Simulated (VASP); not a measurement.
# H9O4F in VASP: a series of runs

Runs on H9O4F. Level: LDA. Tasks: single point, molecular dynamics.

Everything below comes from runs of VASP 6.6.1. Logs are shortened: lines on timing, memory, paths and dates and some standing lists are left out, and cuts for length are marked.

### Step 1. The cell of the first run

The cell holds a disordered packing, 14 atoms: a = 5.360 Å, b = 5.360 Å, c = 5.360 Å, α = 90.00°, β = 90.00°, γ = 90.00°.

### Step 2. Single point, LDA

Input file INCAR:

```
SYSTEM = H9O4F
PREC = Accurate ; ENCUT = 520
EDIFF = 1E-6 ; ISMEAR = -1
SIGMA = 0.05 ; LREAL = .FALSE.
LASPH = .TRUE. ; NELM = 120
ALGO = Normal ; ISIF = 2
LWAVE = .FALSE. ; LCHARG = .FALSE.
NBANDS = 33 ; GGA_COMPAT = .FALSE.
```

Input file KPOINTS:

```
regular mesh
0
G
  1 1 1
  0 0 0
```

Input file POSCAR:

```
H9O4F
1.0
    5.3601080000      0.0000000000      0.0000000000
    0.0000000000      5.3601080000      0.0000000000
    0.0000000000      0.0000000000      5.3601080000
O H F
4 9 1
Direct
    0.0717895983      0.1792501196      0.0971435650
    0.8046106534      0.3435938231      0.7740888803
    0.4754195251      0.7044447612      0.7531378099
    0.4766694999      0.9740661942      1.1034479156
   -0.0416782647      0.2636327477     -0.0247009948
    0.3111317906      0.0754089283      0.1066582987
    0.6793146705      0.2093801095      0.7933608800
    0.9213433759      0.3905331758      0.6354722703
    0.3333701485      0.5977304935      0.6606023610
    0.6103794924      0.5673206585      0.7819618560
    0.5318922678      0.9097951011      1.2612805563
    0.4567445283      0.8100396485      0.9503726417
    0.1005203626      0.2916172585      0.2495285543
    0.2028130776      0.4270622905      0.5158664713
```

Potentials or basis: VASP PAW LDA potentials, release 64 (O, H, F).

Command:

```
$ cat potpaw_LDA.64/O/POTCAR potpaw_LDA.64/H/POTCAR potpaw_LDA.64/F/POTCAR > POTCAR
$ mpirun -np 1 vasp_gam > vasp.out
```

OUTCAR:

```text
SYSTEM = H9O4F
   PREC = Accurate
   ENCUT = 520
   EDIFF = 1E-6
   ISMEAR = -1
   LREAL = .FALSE.
   LASPH = .TRUE.
   NELM = 120
   ISIF = 2

 ion  position               nearest neighbor table
   1  0.072  0.179  0.097-   5 1.00  13 1.03   6 1.40
   2  0.805  0.344  0.774-   7 0.99   8 1.00   5 1.42
   3  0.475  0.704  0.753-  10 1.04   9 1.07  12 1.20
   4  0.477  0.974  0.103-  11 0.96   6 1.04  12 1.21
   5  0.958  0.264  0.975-   1 1.00   2 1.42
   6  0.311  0.075  0.107-   4 1.04   1 1.40
   7  0.679  0.209  0.793-   2 0.99
   8  0.921  0.391  0.635-   2 1.00
   9  0.333  0.598  0.661-   3 1.07  14 1.39
  10  0.610  0.567  0.782-   3 1.04
  11  0.532  0.910  0.261-   4 0.96
  12  0.457  0.810  0.950-   3 1.20   4 1.21
  13  0.101  0.292  0.250-   1 1.03
  14  0.203  0.427  0.516-   9 1.39

  LATTYP: Found a simple cubic cell.
 ALAT       =     5.3601080000

  Lattice vectors:

 A1 = (   5.3601080000,   0.0000000000,   0.0000000000)
 A2 = (   0.0000000000,   5.3601080000,   0.0000000000)
 A3 = (   0.0000000000,   0.0000000000,   5.3601080000)

Analysis of symmetry for initial positions (statically):
=====================================================================
 Subroutine PRICEL returns:
 Original cell was already a primitive cell.

 Routine SETGRP: Setting up the symmetry group for a
 simple cubic supercell.

 Subroutine GETGRP returns: Found  1 space group operations
 (whereof  1 operations were pure point group operations)
 out of a pool of 48 trial point group operations.

The static configuration has the point symmetry C_1 .

Analysis of symmetry for dynamics (positions and initial velocities):
=====================================================================
 Subroutine PRICEL returns:
 Original cell was already a primitive cell.

 Routine SETGRP: Setting up the symmetry group for a
 simple cubic supercell.

 Subroutine GETGRP returns: Found  1 space group operations
 (whereof  1 operations were pure point group operations)
 out of a pool of 48 trial point group operations.

The dynamic configuration has the point symmetry C_1 .

 Subroutine INISYM returns: Found  1 space group operations
 (whereof  1 operations are pure point group operations),
 and found     1 'primitive' translations

----------------------------------------------------------------------------------------

                                     Primitive cell

  volume of cell :     154.0000

  direct lattice vectors                    reciprocal lattice vectors
     5.360108000  0.000000000  0.000000000     0.186563405  0.000000000  0.000000000
     0.000000000  5.360108000  0.000000000     0.000000000  0.186563405  0.000000000
     0.000000000  0.000000000  5.360108000     0.000000000  0.000000000  0.186563405

  length of vectors
     5.360108000  5.360108000  5.360108000     0.186563405  0.186563405  0.186563405

  position of ions in fractional coordinates (direct lattice)
     0.071789598  0.179250120  0.097143565
     0.804610653  0.343593823  0.774088880
     0.475419525  0.704444761  0.753137810
     0.476669500  0.974066194  0.103447916
     0.958321735  0.263632748  0.975299005
     0.311131791  0.075408928  0.106658299
     0.679314670  0.209380110  0.793360880
     0.921343376  0.390533176  0.635472270
     0.333370149  0.597730494  0.660602361
     0.610379492  0.567320659  0.781961856
     0.531892268  0.909795101  0.261280556
     0.456744528  0.810039649  0.950372642
     0.100520363  0.291617258  0.249528554
     0.202813078  0.427062290  0.515866471

  ion indices of the primitive-cell ions
   primitive index   ion index
                 1           1
                 2           2
                 3           3
                 4           4
                 5           5
                 6           6
                 7           7
                 8           8
                 9           9
                10          10
                11          11
                12          12
                13          13
                14          14

----------------------------------------------------------------------------------------

 KPOINTS: regular mesh

Automatic generation of k-mesh.
 Grid dimensions read from file:
 generate k-points for:    1    1    1

 Generating k-lattice:

  Cartesian coordinates                     Fractional coordinates (reciprocal lattice)
     0.186563405  0.000000000  0.000000000     1.000000000  0.000000000  0.000000000
     0.000000000  0.186563405  0.000000000     0.000000000  1.000000000  0.000000000
     0.000000000  0.000000000  0.186563405     0.000000000  0.000000000  1.000000000

  Length of vectors
     0.186563405  0.186563405  0.186563405

  Shift w.r.t. Gamma in fractional coordinates (k-lattice)
     0.000000000  0.000000000  0.000000000

 Subroutine IBZKPT returns following result:
 ===========================================

 Found      1 irreducible k-points:

 Following reciprocal coordinates:
            Coordinates               Weight
  0.000000  0.000000  0.000000      1.000000
   k-points           NKPTS =      1   k-points in BZ     NKDIM =      1   number of bands    NBANDS=     33
   number of dos      NEDOS =    301   number of ions     NIONS =     14
   total plane-waves  NPLWV =  64000
   dimension x,y,z NGX =    40 NGY =   40 NGZ =   40
   dimension x,y,z NGXF=    80 NGYF=   80 NGZF=   80
   ions per type =               4   9   1
   NGX,Y,Z   is equivalent  to a cutoff of  12.41, 12.41, 12.41 a.u.
   NGXF,Y,Z  is equivalent  to a cutoff of  24.81, 24.81, 24.81 a.u.
 SYSTEM =  H9O4F
   PREC   = accura    normal or accurate (medium, high low for compatibility)
   ISTART =      0    job   : 0-new  1-cont  2-samecut
   ICHARG =      2    charge: 1-file 2-atom 10-const
   ISPIN  =      1    spin polarized calculation?
   LNONCOLLINEAR =      F non collinear calculations
   LSORBIT =      F    spin-orbit coupling
   LASPH  =      T    aspherical Exc in radial PAW
   ENCUT  =  520.0 eV  38.22 Ry    6.18 a.u.   9.97  9.97  9.97*2*pi/ulx,y,z
   NELM   =    120;   NELMIN=  2; NELMDL= -5     # of ELM steps
   EDIFF  = 0.1E-05   stopping-criterion for ELM
   LREAL  =      F    real-space projection
   EDIFFG = 0.1E-04   stopping-criterion for IOM
   NSW    =      0    number of steps for IOM
   IBRION =     -1    ionic relax: 0-MD 1-quasi-New 2-CG
   NFREE  =      0    steps in history (QN), initial steepest desc. (CG)
   ISIF   =      2    stress and relaxation
   ISYM   =      2    0-nonsym 1-usesym 2-fastsym
   POTIM  = 0.5000    time-step for ionic-motion
   TEBEG  =    0.0;   TEEND  =   0.0 temperature during run
   PSTRESS=    0.0 pullay stress
   NELECT =      40.0000    total number of electrons
   NUPDOWN=      -1.0000    fix difference up-down
   EMIN   =  10.00;   EMAX   =-10.00  energy-range for DOS
   EFERMI =   0.00;   METHOD = LEGACY
   ISMEAR =    -1;   SIGMA  =   0.05  broadening in eV -4-tet -1-fermi 0-gaus
   EFERMI_NEDOS =   21; number of points for ismear=-14 and -15
   IALGO  =     38    algorithm
   IMIX   =      4    mixing-type and parameters
     AMIX     =   0.40;   BMIX     =  1.00
     AMIX_MAG =   1.60;   BMIX_MAG =  1.00
  volume/ion in A,a.u.               =      11.00        74.23
  Fermi-wavevector in a.u.,A,eV,Ry     =   1.044531  1.973877 14.844565  1.091045
  Thomas-Fermi vector in A             =   2.179288
   LORBIT       =      0    0 simple, 1 ext, 2 COOP (PROOUT), +10 PAW based schemes
   GGA     = CA    functional components
   LHFCALC =     F    Hartree Fock is set to
   AEXX    =    0.0000 exact exchange contribution
   IVDW    =     0    specifies the selected vdW correction
   LEPSILON=     F    determine dielectric tensor
   LRPA    =     F    only Hartree local field effects (RPA)
 non-spin polarized calculation
  energy-cutoff  :      520.00
  volume of cell :      154.00
 maximum number of plane-waves:      2070
 NGX is ok and might be reduce to    40
   NGX = 19   NGY = 19   NGZ = 19

 number of electron      39.9999992 magnetization

 Free energy of the ion-electron system (eV)
  ---------------------------------------------------
  ext. energy  EPLUGINS =         0.00000000
  ---------------------------------------------------
  free energy    TOTEN  =       -71.11573398 eV

  energy without entropy =      -71.11573398  energy(sigma->0) =      -71.11573398

 E-fermi :  -2.9275     XC(G=0):  -6.8815

 val. band max:       -4.2213179023   @ k =   0.0000   0.0000   0.0000
 cond. band min:       0.5355562462   @ k =   0.0000   0.0000   0.0000
 fundamental gap:      4.7568741485
 Fermi energy:        -2.9275065277

 k-point     1 :       0.0000    0.0000    0.0000
  band No.  band energies     occupation
      1     -23.8840      2.00000
      2     -23.2956      2.00000
      3     -22.9137      2.00000
      4     -21.9089      2.00000
      5     -21.1203      2.00000
      6     -12.0812      2.00000
      7     -11.6634      2.00000
      8     -11.2011      2.00000
      9     -10.3962      2.00000
     10      -9.4495      2.00000
     11      -7.5461      2.00000
     12      -7.1576      2.00000
     13      -6.7048      2.00000
     14      -5.6835      2.00000
     15      -5.4013      2.00000
     16      -5.2316      2.00000
     17      -4.9974      2.00000
     18      -4.9070      2.00000
     19      -4.7247      2.00000
     20      -4.2213      2.00000
     21       0.5356      0.00000
     22       4.4994      0.00000
     23       4.8578      0.00000
     24       5.1751      0.00000
     25       5.7652      0.00000
     26       6.0647      0.00000
     27       7.1613      0.00000
     28       7.3760      0.00000
     29       7.8068      0.00000
     30       8.2349      0.00000
     31       8.7398      0.00000
     32       8.9844      0.00000
 [bands above 32 left out]

------------------------ aborting loop because EDIFF is reached ----------------------------------------

  FORCE on cell =-STRESS in cart. coord.  units (eV):
  Direction    XX          YY          ZZ          XY          YZ          ZX
  --------------------------------------------------------------------------------------
  -------------------------------------------------------------------------------------
  Total       -1.2836940     -0.8226538     -0.2959058     -2.4457524     -0.3595625      0.9965895
  in kB      -13.3552331     -8.5586852     -3.0785304    -25.4450000     -3.7407992     10.3682697
  external PRESSURE =      -8.3308162 kB  Pullay stress =       0.0000000 kB

 VOLUME and BASIS-vectors are now :
 -----------------------------------------------------------------------------
  energy-cutoff  :      520.00
  volume of cell :      154.00
      direct lattice vectors                 reciprocal lattice vectors
     5.360108000  0.000000000  0.000000000     0.186563405  0.000000000  0.000000000
     0.000000000  5.360108000  0.000000000     0.000000000  0.186563405  0.000000000
     0.000000000  0.000000000  5.360108000     0.000000000  0.000000000  0.186563405

 POSITION                                       TOTAL-FORCE (eV/Angst)
 -----------------------------------------------------------------------------------
      0.38480      0.96080      0.52070         1.177739      0.423730      2.394827
      4.31280      1.84170      4.14920        -1.468905      0.899640      1.065544
      2.54830      3.77590      4.03690         0.285314     -1.146571      0.284356
      2.55500      5.22110      0.55449         0.788805     -0.253600     -0.728420
      5.13671      1.41310      5.22771         0.154542      0.254265     -0.419316
      1.66770      0.40420      0.57170        -1.100024      0.130247     -0.114476
      3.64120      1.12230      4.25250         0.520184     -0.051255     -0.977273
      4.93850      2.09330      3.40620         0.699944     -0.881112     -0.706530
      1.78690      3.20390      3.54090         0.130780      0.032139     -0.015460
      3.27170      3.04090      4.19140        -0.311293      0.628882     -0.362963
      2.85100      4.87660      1.40049         0.081163     -0.057993      0.903373
      2.44820      4.34190      5.09410        -0.042787      0.251132     -0.828365
      0.53880      1.56310      1.33750        -0.146850     -0.406218     -0.563056
      1.08710      2.28910      2.76510        -0.768611      0.176714      0.067756
 -----------------------------------------------------------------------------------
    total drift:                                0.000626      0.001306      0.000203

  FREE ENERGIE OF THE ION-ELECTRON SYSTEM (eV)
  ---------------------------------------------------
  free  energy   TOTEN  =       -71.1157339833 eV

  energy  without entropy=      -71.1157339833  energy(sigma->0) =      -71.11573398
```

It took 3.7 s on 1 thread of Intel Xeon 6975P-C (Granite Rapids), shared host; peak memory 0.17 GiB.

Results:

```
Free energy   : -71.1157 eV
Pressure      : -0.8 GPa
Largest force : 2.702 eV/Å
```

Forces on the atoms (eV/Å):
```
O    1.178  0.424  2.395
O   -1.469  0.900  1.066
O    0.285 -1.147  0.284
O    0.789 -0.254 -0.728
H    0.155  0.254 -0.419
H   -1.100  0.130 -0.114
H    0.520 -0.051 -0.977
H    0.700 -0.881 -0.707
H    0.131  0.032 -0.015
H   -0.311  0.629 -0.363
H    0.081 -0.058  0.903
H   -0.043  0.251 -0.828
H   -0.147 -0.406 -0.563
F   -0.769  0.177  0.068
```

Caveat: the k points lie up to 1.17 Å⁻¹ apart; the atoms stand as in a frame of molecular dynamics.

(Continued in part 2 of 2.)
